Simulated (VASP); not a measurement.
Input:

```
CELL_PARAMETERS angstrom
      0.00000     2.74629     2.74629
      2.74629     0.00000     2.74629
      2.74629     2.74629     0.00000
ATOMIC_POSITIONS crystal
  Cd 0.00000 0.00000 0.00000
  F  0.25000 0.25000 0.25000
  F  0.72269 0.77731 0.72269
```

The numbers are results of PBE GGA, VASP's PBE PAW potentials (set 64) (plane waves; VASP), not measurements. Run with 600 eV cut-off, 8×8×8 Γ-centred mesh, Gaussian smearing of 0.050 eV, potentials Cd F.

Problem. Which forces act on the atoms, in eV/Å?

Solution. 
```json
[
 {"atom": "Cd1", "Fx": "0.000", "Fy": "-0.313", "Fz": "0.000"},
 {"atom": "F2", "Fx": "0.000", "Fy": "-0.288", "Fz": "0.000"},
 {"atom": "F3", "Fx": "0.000", "Fy": "0.601", "Fz": "0.000"}
]
```

Problem. Give the stress tensor in GPa (positive for a compressed cell).

Solution. 
```
 0.23   0.00  -0.84
 0.00   0.80   0.00
-0.84   0.00   0.23
```
The pressure is its mean diagonal, 0.42 GPa.

The compound is CdF2 in the fluorite structure. This cell was strained or had an atom moved on purpose.
